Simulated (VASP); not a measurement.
# I2ClO2 (a cell with a defect) in VASP: notebook, part 2 of 3

VASP 6.6.1. Earlier steps stand in the parts before.

## Step 3: Single point, PBE

File INCAR:

```
  ALGO = Normal
  EDIFF = 1E-7
  ENCUT = 520
  GGA = PE
  ISIF = 2
  ISMEAR = -1
  LASPH = True
  LCHARG = False
  LREAL = False
  LWAVE = False
  NBANDS = 24
  NELM = 60
  PREC = Accurate
  SIGMA = 0.05
```

File KPOINTS:

```
k-points
0
Gamma
  4 4 2
```

File POSCAR:

```
I2ClO2
1.0
    4.1040160000     -0.0016760000     -0.0117890000
   -0.0014530000      3.3387410000      0.0271920000
   -0.0234340000      0.0623650000      8.1628030000
I O Cl
2 2 1
Direct
    0.0174282214      0.5149053101      0.1223240541
    0.5044294549      0.9919680229      0.8579510156
    1.0392934216      0.9340408209      0.9865865674
    0.5109010924      0.4747588555      0.0615956762
    0.5298894281      0.5622791535      0.6358154634
```

Potentials or basis: VASP PAW PBE potentials, release 64 (I, O, Cl).

The run is started by

```
$ cat potpaw_PBE.64/I/POTCAR potpaw_PBE.64/O/POTCAR potpaw_PBE.64/Cl/POTCAR > POTCAR
$ mpirun -np 1 vasp_std > vasp.out
```

OUTCAR:

```text
EDIFF = 1E-7
   ENCUT = 520
   GGA = PE
   ISIF = 2
   ISMEAR = -1
   LASPH = True
   LREAL = False
   NELM = 60
   PREC = Accurate

 ion  position               nearest neighbor table
   1  0.017  0.515  0.122-   3 1.77   4 2.09   4 2.14   3 2.25   2 3.34   2 3.39   2 3.45   2 3.49

   2  0.504  0.992  0.858-   3 2.19   5 2.33   4 2.33   4 2.38   3 2.43   5 2.61   1 3.34   1 3.39
                             1 3.45   1 3.49
   3  0.039  0.934  0.987-   1 1.77   2 2.19   1 2.25   2 2.43
   4  0.511  0.475  0.062-   1 2.09   1 2.14   2 2.33   2 2.38
   5  0.530  0.562  0.636-   2 2.33   2 2.61

  LATTYP: Found a triclinic cell.
 ALAT       =     8.1630748718
 B/A-ratio  =     0.4090189172
 C/A-ratio  =     0.5027558045
 COS(alpha) =     0.0008669372
 COS(beta)  =     0.0057462842
 COS(gamma) =     0.0157847312

  Lattice vectors:

 A1 = (  -0.0234340000,   0.0623650000,   8.1628030000)
 A2 = (  -0.0014530000,   3.3387410000,   0.0271920000)
 A3 = (  -4.1040160000,   0.0016760000,   0.0117890000)

Analysis of symmetry for initial positions (statically):
=====================================================================
 Subroutine PRICEL returns:
 Original cell was already a primitive cell.

 Routine SETGRP: Setting up the symmetry group for a
 triclinic supercell.

 Subroutine GETGRP returns: Found  1 space group operations
 (whereof  1 operations were pure point group operations)
 out of a pool of  2 trial point group operations.

The static configuration has the point symmetry C_1 .

Analysis of symmetry for dynamics (positions and initial velocities):
=====================================================================
 Subroutine PRICEL returns:
 Original cell was already a primitive cell.

 Routine SETGRP: Setting up the symmetry group for a
 triclinic supercell.

 Subroutine GETGRP returns: Found  1 space group operations
 (whereof  1 operations were pure point group operations)
 out of a pool of  2 trial point group operations.

The dynamic configuration has the point symmetry C_1 .

 Subroutine INISYM returns: Found  1 space group operations
 (whereof  1 operations are pure point group operations),
 and found     1 'primitive' translations

----------------------------------------------------------------------------------------

                                     Primitive cell

  volume of cell :     111.8408

  direct lattice vectors                    reciprocal lattice vectors
     4.104016000 -0.001676000 -0.011789000     0.243665816  0.000100351  0.000698756
    -0.001453000  3.338741000  0.027192000     0.000115751  0.299532784 -0.002288142
    -0.023434000  0.062365000  8.162803000     0.000351525 -0.000997661  0.122515569

  length of vectors
     4.104033274  3.338852045  8.163074872     0.243666838  0.299541546  0.122520136

  position of ions in fractional coordinates (direct lattice)
     0.017428221  0.514905310  0.122324054
     0.504429455  0.991968023  0.857951016
     0.039293422  0.934040821  0.986586567
     0.510901092  0.474758855  0.061595676
     0.529889428  0.562279154  0.635815463
[... 29 lines left out ...]

 Subroutine IBZKPT returns following result:
 ===========================================

 Found     20 irreducible k-points:

 Following reciprocal coordinates:
            Coordinates               Weight
  0.000000  0.000000  0.000000      1.000000
  0.250000 -0.000000 -0.000000      2.000000
  0.500000 -0.000000 -0.000000      1.000000
 -0.000000  0.250000  0.000000      2.000000
  0.250000  0.250000  0.000000      2.000000
  0.500000  0.250000 -0.000000      2.000000
[... 12 lines left out ...]
  0.250000  0.500000  0.500000      2.000000
  0.500000  0.500000  0.500000      1.000000
   k-points           NKPTS =     20   k-points in BZ     NKDIM =     20   number of bands    NBANDS=     24
   number of dos      NEDOS =    301   number of ions     NIONS =      5
   total plane-waves  NPLWV =  57344
   dimension x,y,z NGX =    32 NGY =   28 NGZ =   64
   dimension x,y,z NGXF=    64 NGYF=   56 NGZF=  128
   ions per type =               2   2   1
   NGX,Y,Z   is equivalent  to a cutoff of  12.96, 13.94, 13.03 a.u.
   NGXF,Y,Z  is equivalent  to a cutoff of  25.93, 27.88, 26.07 a.u.
 SYSTEM =  unknown system
   PREC   = accura    normal or accurate (medium, high low for compatibility)
   ISTART =      0    job   : 0-new  1-cont  2-samecut
   ICHARG =      2    charge: 1-file 2-atom 10-const
   ISPIN  =      1    spin polarized calculation?
   LNONCOLLINEAR =      F non collinear calculations
   LSORBIT =      F    spin-orbit coupling
   LASPH  =      T    aspherical Exc in radial PAW
   ENCUT  =  520.0 eV  38.22 Ry    6.18 a.u.   7.63  6.21 15.18*2*pi/ulx,y,z
   NELM   =     60;   NELMIN=  2; NELMDL= -5     # of ELM steps
   EDIFF  = 0.1E-06   stopping-criterion for ELM
   LREAL  =      F    real-space projection
   EDIFFG = 0.1E-05   stopping-criterion for IOM
   NSW    =      0    number of steps for IOM
   IBRION =     -1    ionic relax: 0-MD 1-quasi-New 2-CG
   NFREE  =      0    steps in history (QN), initial steepest desc. (CG)
   ISIF   =      2    stress and relaxation
   ISYM   =      2    0-nonsym 1-usesym 2-fastsym
   POTIM  = 0.5000    time-step for ionic-motion
   TEBEG  =    0.0;   TEEND  =   0.0 temperature during run
   PSTRESS=    0.0 pullay stress
   NELECT =      33.0000    total number of electrons
   NUPDOWN=      -1.0000    fix difference up-down
   EMIN   =  10.00;   EMAX   =-10.00  energy-range for DOS
   EFERMI =   0.00;   METHOD = LEGACY
   ISMEAR =    -1;   SIGMA  =   0.05  broadening in eV -4-tet -1-fermi 0-gaus
   EFERMI_NEDOS =   21; number of points for ismear=-14 and -15
   IALGO  =     38    algorithm
   IMIX   =      4    mixing-type and parameters
     AMIX     =   0.40;   BMIX     =  1.00
     AMIX_MAG =   1.60;   BMIX_MAG =  1.00
  volume/ion in A,a.u.               =      22.37       150.95
  Fermi-wavevector in a.u.,A,eV,Ry     =   1.089882  2.059578 16.161572  1.187842
  Thomas-Fermi vector in A             =   2.226094
   LORBIT       =      0    0 simple, 1 ext, 2 COOP (PROOUT), +10 PAW based schemes
   GGA     = PE    functional components
   LHFCALC =     F    Hartree Fock is set to
   AEXX    =    0.0000 exact exchange contribution
   IVDW    =     0    specifies the selected vdW correction
   LEPSILON=     F    determine dielectric tensor
   LRPA    =     F    only Hartree local field effects (RPA)
 non-spin polarized calculation
  energy-cutoff  :      520.00
  volume of cell :      111.84
 maximum number of plane-waves:      3034
 NGX is ok and might be reduce to    32
   NGX = 15   NGY = 13   NGZ = 31

 number of electron      32.9999994 magnetization

 Free energy of the ion-electron system (eV)
  ---------------------------------------------------
  ext. energy  EPLUGINS =         0.00000000
  ---------------------------------------------------
  free energy    TOTEN  =        -9.04671329 eV

  energy without entropy =       -9.01228296  energy(sigma->0) =       -9.02949813

 E-fermi :   5.3534     XC(G=0):  -8.5565

 val. band max:        5.3353502433   @ k =  -0.0000   0.2500   0.0000
 cond. band min:       5.3808481358   @ k =  -0.2500   0.2500   0.0000
 fundamental gap:      0.0454978924
 Fermi energy:         5.3534483458

 k-point     1 :       0.0000    0.0000    0.0000
  band No.  band energies     occupation
      1     -18.3627      2.00000
      2     -14.6227      2.00000
      3     -12.7125      2.00000
      4      -9.1233      2.00000
      5      -6.3443      2.00000
      6      -5.1583      2.00000
[... 529 lines left out ...]
     23      11.2139      0.00000
     24      12.7965      0.00000

------------------------ aborting loop because EDIFF is reached ----------------------------------------

  FORCE on cell =-STRESS in cart. coord.  units (eV):
  Direction    XX          YY          ZZ          XY          YZ          ZX
  --------------------------------------------------------------------------------------
  -------------------------------------------------------------------------------------
  Total       18.3371137     25.4213841     20.7060676      0.1146227     -5.0090775     -1.2117698
  in kB      262.6885507    364.1743543    296.6250289      1.6420290    -71.7576015    -17.3592231
  external PRESSURE =     307.8293113 kB  Pullay stress =       0.0000000 kB

 VOLUME and BASIS-vectors are now :
 -----------------------------------------------------------------------------
  energy-cutoff  :      520.00
  volume of cell :      111.84
      direct lattice vectors                 reciprocal lattice vectors
     4.104016000 -0.001676000 -0.011789000     0.243665816  0.000100351  0.000698756
    -0.001453000  3.338741000  0.027192000     0.000115751  0.299532784 -0.002288142
    -0.023434000  0.062365000  8.162803000     0.000351525 -0.000997661  0.122515569

 POSITION                                       TOTAL-FORCE (eV/Angst)
 -----------------------------------------------------------------------------------
      0.06791      1.72673      1.01230        -0.240992     -1.428637      6.695726
      2.04864      3.36459      7.02431        -0.445798      1.161384     -1.748350
      0.13678      3.17998      8.07825         0.105740      1.060829     -2.261505
      2.09461      1.58808      0.50968         0.080880     -1.346667      1.175322
      2.15896      1.91607      5.19908         0.500169      0.553092     -3.861194
 -----------------------------------------------------------------------------------
    total drift:                                0.000339      0.000085     -0.000291

  FREE ENERGIE OF THE ION-ELECTRON SYSTEM (eV)
  ---------------------------------------------------
  free  energy   TOTEN  =        -9.0467132904 eV

  energy  without entropy=       -9.0122829637  energy(sigma->0) =       -9.02949813
```

OSZICAR:

```text
N       E                     dE             d eps       ncg     rms          rms(c)
DAV:   1     0.221196628761E+03    0.22120E+03   -0.14088E+04   960   0.116E+03
DAV:   2     0.445309712007E+01   -0.21674E+03   -0.20620E+03  1344   0.240E+02
DAV:   3    -0.121302499440E+02   -0.16583E+02   -0.16205E+02  1216   0.722E+01
DAV:   4    -0.123942682775E+02   -0.26402E+00   -0.26372E+00  1152   0.103E+01
DAV:   5    -0.124009465694E+02   -0.66783E-02   -0.66776E-02  1256   0.156E+00    0.361E+01
DAV:   6    -0.914519550548E+01    0.32558E+01   -0.12735E+01   960   0.296E+01    0.216E+01
DAV:   7    -0.914751864915E+01   -0.23231E-02   -0.22314E+00  1240   0.127E+01    0.143E+01
DAV:   8    -0.909801074764E+01    0.49508E-01   -0.67431E-01  1208   0.541E+00    0.392E+00
DAV:   9    -0.905876747040E+01    0.39243E-01   -0.25952E-01  1184   0.323E+00    0.248E+00
DAV:  10    -0.904763083029E+01    0.11137E-01   -0.50221E-02  1128   0.155E+00    0.163E+00
DAV:  11    -0.904747588755E+01    0.15494E-03   -0.10668E-02  1144   0.917E-01    0.481E-01
DAV:  12    -0.904684887613E+01    0.62701E-03   -0.31530E-03  1232   0.549E-01    0.179E-01
DAV:  13    -0.904669668273E+01    0.15219E-03   -0.57017E-04  1192   0.215E-01    0.118E-01
DAV:  14    -0.904672166764E+01   -0.24985E-04   -0.23310E-04  1040   0.996E-02    0.101E-01
DAV:  15    -0.904671214104E+01    0.95266E-05   -0.23346E-05  1248   0.428E-02    0.332E-02
DAV:  16    -0.904671327897E+01   -0.11379E-05   -0.96628E-06  1144   0.203E-02    0.198E-02
DAV:  17    -0.904671335648E+01   -0.77509E-07   -0.14040E-06  1032   0.104E-02    0.692E-03
DAV:  18    -0.904671329041E+01    0.66068E-07   -0.27878E-07  1000   0.461E-03
   1 F= -.90467133E+01 E0= -.90294981E+01  d E =-.344303E-01
```

stdout:

```text
POSCAR found type information on POSCAR I O Cl
 POSCAR found :  3 types and       5 ions
 scaLAPACK will be used
 LDA part: xc-table for (Slater+PW92), standard interpolation
 POSCAR, INCAR and KPOINTS ok, starting setup
 FFT: planning ... GRIDC
 FFT: planning ... GRID_SOFT
 FFT: planning ... GRID
 WAVECAR not read
 entering main loop
```

It took 33 s on 1 thread of Intel Xeon 6975P-C (Granite Rapids), shared host; peak memory 0.24 GiB.

What came out:

- Free energy: -9.0467 eV
- Pressure: 30.8 GPa
- Largest force: 6.851 eV/Å
- Band gap on the k mesh: none (metal or under the smearing width)

Forces in eV/Å, atoms in the order of the input:
```
I   -0.241 -1.429  6.696
I   -0.446  1.161 -1.748
O    0.106  1.061 -2.262
O    0.081 -1.347  1.175
Cl   0.500  0.553 -3.861
```

Stress tensor (GPa, compression positive):
```
26.27  0.16 -1.74
 0.16 36.42 -7.18
-1.74 -7.18 29.66
```

Levels at points of the mesh, in eV from the Fermi level:
| k point | band 13 | band 14 | band 15 | band 16 | band 17 | band 18 | band 19 | band 20 |
| --- | --- | --- | --- | --- | --- | --- | --- | --- |
| (0.00, 0.00, 0.00) | -4.31 | -3.95 | -2.31 | -0.96 | -0.28 | 0.85 | 2.56 | 2.93 |
| (0.50, 0.00, 0.00) | -4.27 | -3.31 | -1.20 | -0.90 | -0.06 | 0.11 | 1.30 | 2.89 |
| (0.00, 0.50, 0.00) | -3.82 | -3.76 | -0.98 | -0.33 | 0.16 | 1.32 | 2.00 | 2.93 |
| (0.50, 0.50, 0.00) | -4.40 | -4.26 | -2.37 | -1.00 | 0.23 | 0.73 | 2.02 | 3.12 |
| (0.00, 0.00, 0.50) | -4.31 | -3.83 | -2.57 | -0.92 | -0.25 | 0.92 | 2.49 | 2.77 |
| (0.50, 0.00, 0.50) | -4.27 | -3.23 | -1.22 | -0.83 | -0.03 | 0.04 | 1.32 | 2.83 |
| (0.00, 0.50, 0.50) | -3.82 | -3.75 | -1.00 | -0.19 | 0.10 | 1.47 | 1.88 | 2.95 |
| (0.50, 0.50, 0.50) | -4.39 | -4.26 | -2.36 | -0.84 | 0.18 | 0.66 | 1.90 | 3.09 |

Caveat: the k mesh is coarse (spacing up to 0.47 Å⁻¹), so the values aren't converged; the pressure on the cell as given is tens of GPa; an odd number of electrons without spin polarisation forces a metal; a magnetic or distorted state may lie lower. Spin-orbit coupling is left out, which matters for the levels of I.

## Step 4: Single point, PBE

File INCAR:

```
PREC     = Accurate       # precision mode
ENCUT    = 520            # plane-wave cutoff, eV
EDIFF    = 1E-6           # SCF threshold, eV
ISMEAR   = -1             # smearing method
SIGMA    = 0.05           # smearing width, eV
LREAL    = F              # projectors in reciprocal space
LASPH    = T              # aspherical terms in the spheres
NELM     = 100            # most SCF steps
ALGO     = Normal         # electronic algorithm
ISIF     = 2              # what is computed and relaxed
LWAVE    = F              # write WAVECAR
LCHARG   = F              # write CHGCAR
GGA      = PE             # functional
NBANDS   = 24             # bands
```

File KPOINTS:

```
regular mesh
0
Gamma
  4 4 2
```

File POSCAR:

```
I2ClO2
1.0
    4.1040160000     -0.0016760000     -0.0117890000
   -0.0014530000      3.3387410000      0.0271920000
   -0.0234340000      0.0623650000      8.1628030000
I O Cl
2 2 1
Direct
    0.0161562163      0.5118363642      0.1281331439
    0.5017843081      0.9952202458      0.8544752956
    1.0599913793      0.9293679705      0.9811047583
    0.5148324333      0.4492385235      0.0744132457
    0.5327964626      0.5752493977      0.6241516494
```

The run is started by

```
$ cat potpaw_PBE.64/I/POTCAR potpaw_PBE.64/O/POTCAR potpaw_PBE.64/Cl/POTCAR > POTCAR
$ mpirun -np 1 vasp_std > vasp.out
```

Wall time 27 s (1 thread of Intel Xeon 6975P-C (Granite Rapids), shared host); peak memory 0.24 GiB.

It converged, with:

| Property | Result |
| --- | --- |
| Free energy | -10.1573 eV |
| Pressure | 25.2 GPa |
| Largest force | 5.688 eV/Å |
| Band gap on the k mesh | none (metal or under the smearing width) |

Forces on the atoms (eV/Å):
```
I   -0.474 -0.667  5.629
I   -0.653  0.589 -0.936
O    0.305  0.176 -2.527
O    0.211 -0.924  1.422
Cl   0.610  0.825 -3.588
```

Stress tensor (GPa, compression positive):
```
19.72  0.07 -2.19
 0.07 28.87 -6.25
-2.19 -6.25 27.14
```

Levels at points of the mesh, in eV from the Fermi level:
| k point | band 13 | band 14 | band 15 | band 16 | band 17 | band 18 | band 19 | band 20 |
| --- | --- | --- | --- | --- | --- | --- | --- | --- |
| (0.00, 0.00, 0.00) | -3.88 | -3.62 | -2.04 | -1.08 | 0.08 | 0.96 | 2.72 | 2.87 |
| (0.50, 0.00, 0.00) | -3.81 | -3.15 | -1.07 | -0.84 | -0.17 | 0.27 | 1.47 | 2.54 |
| (0.00, 0.50, 0.00) | -3.61 | -3.46 | -1.39 | -0.80 | 0.33 | 1.06 | 1.93 | 3.34 |
| (0.50, 0.50, 0.00) | -4.01 | -3.87 | -2.37 | -0.99 | -0.06 | 0.46 | 1.98 | 2.72 |
| (0.00, 0.00, 0.50) | -3.86 | -3.48 | -2.35 | -1.04 | 0.10 | 1.06 | 2.55 | 2.81 |
| (0.50, 0.00, 0.50) | -3.81 | -3.04 | -0.96 | -0.90 | -0.16 | 0.19 | 1.47 | 2.48 |
| (0.00, 0.50, 0.50) | -3.60 | -3.46 | -1.44 | -0.60 | 0.25 | 1.29 | 1.71 | 3.36 |
| (0.50, 0.50, 0.50) | -4.07 | -3.88 | -2.35 | -0.82 | -0.10 | 0.41 | 1.88 | 2.67 |

Caveat: the k mesh is coarse (spacing up to 0.47 Å⁻¹), so the values aren't converged; so large a pressure means that the cell lies far from this level's equilibrium, or that cutoff or potentials fall short; an odd number of electrons without spin polarisation forces a metal; a magnetic or distorted state may lie lower. The run has no spin-orbit coupling, so splittings on I are missing.

[end of part 2 of 3]
